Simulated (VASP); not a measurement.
Consider the following.

```xyz
2
Lattice="1.2563 0.7253 3.8578 -1.2563 0.7253 3.8578 0.0000 -1.4507 3.8578" Properties=species:S:1:pos:R:3 pbc="T T T"
B      0.0000     0.0000    11.5680
N      0.0000     0.0000     3.8526
```

Computed with PBE GGA, VASP's PBE PAW potentials (set 64) (plane waves; VASP 6.6.1). Settings: 500 eV cut-off, 11×11×11 Γ-centred mesh, Gaussian smearing of 0.050 eV, potentials B N.

**Question.** What does the run give for the energy per atom (σ→0)?

**Answer.** 
```yaml
energy per atom (σ→0): -8.801 eV/atom
```

The absolute energy has meaning only against runs of the same code, potentials and settings.

The structure comes from a computed database's BN entry (R3m); how it stands against other phases isn't given here. It was relaxed first, which changed the volume by +15 %.
